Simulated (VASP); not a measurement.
# Ba2Hg (P-3m1) in VASP: single point with PBE

Aim: the single point of Ba2Hg with PBE.

Everything below comes from runs of VASP 6.6.1. Logs are shortened: lines on timing, memory, paths and dates and some standing lists are left out, and cuts for length are marked.

## Step 1: The crystal as given

It takes space group P-3m1 (No. 164, trigonal). The conventional cell has a = 4.790 Å, b = 4.790 Å, c = 8.106 Å, α = 90.00°, β = 90.00°, γ = 120.00°. Ba (site symmetry 3m) has 3 Hg at 3.46 Å as nearest neighbours. Hg (site symmetry -3m) is surrounded by 6 Ba at 3.46 Å.

The cell was built by a generator and needn't be a form met in nature.

## Step 2: Single point, PBE

INCAR reads:

```
ALGO = Fast ; EDIFF = 1E-6
ENCUT = 520 ; GGA = PE
ISIF = 2 ; ISMEAR = 0
LASPH = True ; LCHARG = False
LREAL = False ; LWAVE = False
NBANDS = 23 ; NELM = 100
PREC = Accurate ; SIGMA = 0.1
```

KPOINTS reads:

```
k-points
0
Gamma
  12 12 6
```

POSCAR reads:

```
Ba2Hg
1.0
    4.7902063240      0.0000000000      0.0000000000
   -2.3951031620      4.1484403660      0.0000000000
    0.0000000000      0.0000000000      8.1064431776
Ba Hg
2 1
Direct
    0.3333333333      0.6666666667      0.2559235867
    0.6666666667      0.3333333333      0.7440764133
    0.0000000000      0.0000000000      0.0000000000
```

Potentials or basis: VASP PAW PBE potentials, release 64 (Ba_sv, Hg).

Run with:

```bash
> cat potpaw_PBE.64/Ba_sv/POTCAR potpaw_PBE.64/Hg/POTCAR > POTCAR
> mpirun -np 1 vasp_std > vasp.out
```

OUTCAR:

```text
EDIFF = 1E-6
   ENCUT = 520
   GGA = PE
   ISIF = 2
   ISMEAR = 0
   LASPH = True
   LREAL = False
   NELM = 100
   PREC = Accurate

 ion  position               nearest neighbor table
   1  0.333  0.667  0.256-   3 3.46   3 3.46   3 3.46
   2  0.667  0.333  0.744-   3 3.46   3 3.46   3 3.46
   3  0.000  0.000  0.000-   1 3.46   2 3.46   2 3.46   1 3.46   2 3.46   1 3.46

  LATTYP: Found a hexagonal cell.
 ALAT       =     4.7902063240
 C/A-ratio  =     1.6922952018

  Lattice vectors:

 A1 = (   4.7902063240,   0.0000000000,   0.0000000000)
 A2 = (  -2.3951031620,   4.1484403660,   0.0000000000)
 A3 = (   0.0000000000,   0.0000000000,   8.1064431776)

Analysis of symmetry for initial positions (statically):
=====================================================================
 Subroutine PRICEL returns:
 Original cell was already a primitive cell.

 Routine SETGRP: Setting up the symmetry group for a
 hexagonal supercell.

 Subroutine GETGRP returns: Found 12 space group operations
 (whereof 12 operations were pure point group operations)
 out of a pool of 24 trial point group operations.

The static configuration has the point symmetry D_3d.

Analysis of symmetry for dynamics (positions and initial velocities):
=====================================================================
 Subroutine PRICEL returns:
 Original cell was already a primitive cell.

 Routine SETGRP: Setting up the symmetry group for a
 hexagonal supercell.

 Subroutine GETGRP returns: Found 12 space group operations
 (whereof 12 operations were pure point group operations)
 out of a pool of 24 trial point group operations.

The dynamic configuration has the point symmetry D_3d.

 Subroutine INISYM returns: Found 12 space group operations
 (whereof 12 operations are pure point group operations),
 and found     1 'primitive' translations

----------------------------------------------------------------------------------------

                                     Primitive cell

  volume of cell :     161.0903

[... 76 lines left out ...]
   dimension x,y,z NGXF=    72 NGYF=   72 NGZF=  120
   ions per type =               2   1
   NGX,Y,Z   is equivalent  to a cutoff of  12.49, 12.49, 12.30 a.u.
   NGXF,Y,Z  is equivalent  to a cutoff of  24.99, 24.99, 24.61 a.u.
 SYSTEM =  unknown system
   PREC   = accura    normal or accurate (medium, high low for compatibility)
   ISTART =      0    job   : 0-new  1-cont  2-samecut
   ICHARG =      2    charge: 1-file 2-atom 10-const
   ISPIN  =      1    spin polarized calculation?
   LNONCOLLINEAR =      F non collinear calculations
   LSORBIT =      F    spin-orbit coupling
   LASPH  =      T    aspherical Exc in radial PAW
   ENCUT  =  520.0 eV  38.22 Ry    6.18 a.u.   8.91  8.91 15.07*2*pi/ulx,y,z
   NELM   =    100;   NELMIN=  2; NELMDL= -5     # of ELM steps
   EDIFF  = 0.1E-05   stopping-criterion for ELM
   LREAL  =      F    real-space projection
[... 7 lines left out ...]
   TEBEG  =    0.0;   TEEND  =   0.0 temperature during run
   PSTRESS=    0.0 pullay stress
   NELECT =      32.0000    total number of electrons
   NUPDOWN=      -1.0000    fix difference up-down
   EMIN   =  10.00;   EMAX   =-10.00  energy-range for DOS
   EFERMI =   0.00;   METHOD = LEGACY
   ISMEAR =     0;   SIGMA  =   0.10  broadening in eV -4-tet -1-fermi 0-gaus
   EFERMI_NEDOS =   21; number of points for ismear=-14 and -15
   IALGO  =     68    algorithm
   IMIX   =      4    mixing-type and parameters
     AMIX     =   0.40;   BMIX     =  1.00
     AMIX_MAG =   1.60;   BMIX_MAG =  1.00
  volume/ion in A,a.u.               =      53.70       362.36
  Fermi-wavevector in a.u.,A,eV,Ry     =   0.955216  1.805097 12.414473  0.912438
  Thomas-Fermi vector in A             =   2.084034
   LORBIT       =      0    0 simple, 1 ext, 2 COOP (PROOUT), +10 PAW based schemes
   GGA     = PE    functional components
   LHFCALC =     F    Hartree Fock is set to
   AEXX    =    0.0000 exact exchange contribution
   IVDW    =     0    specifies the selected vdW correction
   LEPSILON=     F    determine dielectric tensor
   LRPA    =     F    only Hartree local field effects (RPA)
 non-spin polarized calculation
 RMM-DIIS sequential band-by-band and
 Gauss-broadening in eV      SIGMA  =   0.10
  energy-cutoff  :      520.00
  volume of cell :      161.09
 maximum number of plane-waves:      4371
   NGX = 17   NGY = 17   NGZ = 31

 number of electron      31.9999998 magnetization

 Free energy of the ion-electron system (eV)
  ---------------------------------------------------
  ext. energy  EPLUGINS =         0.00000000
  ---------------------------------------------------
  free energy    TOTEN  =        -4.77586644 eV

  energy without entropy =       -4.74874817  energy(sigma->0) =       -4.76230731

 E-fermi :   1.6397     XC(G=0):  -7.6230

 val. band max:        1.6395237675   @ k =   0.0000   0.4167   0.1667
 cond. band min:       1.6459413026   @ k =   0.5000   0.0000   0.1667
 fundamental gap:      0.0064175351
 Fermi energy:         1.6396618593

 k-point     1 :       0.0000    0.0000    0.0000
  band No.  band energies     occupation
      1     -27.3394      2.00000
      2     -27.3268      2.00000
      3     -12.6631      2.00000
      4     -12.4526      2.00000
      5     -12.4526      2.00000
      6     -12.4335      2.00000
[... 613 lines left out ...]
     22       3.8638      0.00000
     23       4.0717      0.00000

 [... further k-points ...]

------------------------ aborting loop because EDIFF is reached ----------------------------------------

  FORCE on cell =-STRESS in cart. coord.  units (eV):
  Direction    XX          YY          ZZ          XY          YZ          ZX
  --------------------------------------------------------------------------------------
  -------------------------------------------------------------------------------------
  Total        0.1588332      0.1588332      0.1580809      0.0000000      0.0000000      0.0000000
  in kB        1.5797289      1.5797289      1.5722460      0.0000000      0.0000000      0.0000000
  external PRESSURE =       1.5772346 kB  Pullay stress =       0.0000000 kB

 VOLUME and BASIS-vectors are now :
 -----------------------------------------------------------------------------
  energy-cutoff  :      520.00
  volume of cell :      161.09
      direct lattice vectors                 reciprocal lattice vectors
     4.790206324  0.000000000  0.000000000     0.208759275  0.120527224  0.000000000
    -2.395103162  4.148440366  0.000000000     0.000000000  0.241054447  0.000000000
     0.000000000  0.000000000  8.106443178     0.000000000  0.000000000  0.123358664

 POSITION                                       TOTAL-FORCE (eV/Angst)
 -----------------------------------------------------------------------------------
     -0.00000      2.76563      2.07463        -0.000000      0.000000      0.036354
      2.39510      1.38281      6.03181         0.000000     -0.000000     -0.036354
      0.00000      0.00000      0.00000         0.000000      0.000000      0.000000
 -----------------------------------------------------------------------------------
    total drift:                                0.000000      0.000000     -0.000000

  FREE ENERGIE OF THE ION-ELECTRON SYSTEM (eV)
  ---------------------------------------------------
  free  energy   TOTEN  =        -4.7758664399 eV

  energy  without entropy=       -4.7487481726  energy(sigma->0) =       -4.76230731
```

stdout:

```text
POSCAR found type information on POSCAR BaHg
 POSCAR found :  2 types and       3 ions
 scaLAPACK will be used
 LDA part: xc-table for (Slater+PW92), standard interpolation
 POSCAR, INCAR and KPOINTS ok, starting setup
 FFT: planning ... GRIDC
 FFT: planning ... GRID_SOFT
 FFT: planning ... GRID
 WAVECAR not read
 entering main loop
WARNING in EDDRMM: call to ZHEGV failed, returncode =   6  3     21
WARNING in EDDRMM: call to ZHEGV failed, returncode =   6  3     21
```

Run time: 4.9 min. Hardware: 1 thread of Intel Xeon Platinum 8488C (Sapphire Rapids), shared host; peak memory 0.51 GiB.

Results:

```
Free energy            : -4.7759 eV
Pressure               : 0.2 GPa
Largest force          : 0.036 eV/Å
Band gap on the k mesh : none (metal or under the smearing width)
```

Forces in eV/Å, atoms in the order of the input:
```
Ba   0.000  0.000  0.036
Ba   0.000  0.000 -0.036
Hg   0.000  0.000  0.000
```

The run has no spin-orbit coupling, so splittings on Ba, Hg are missing.
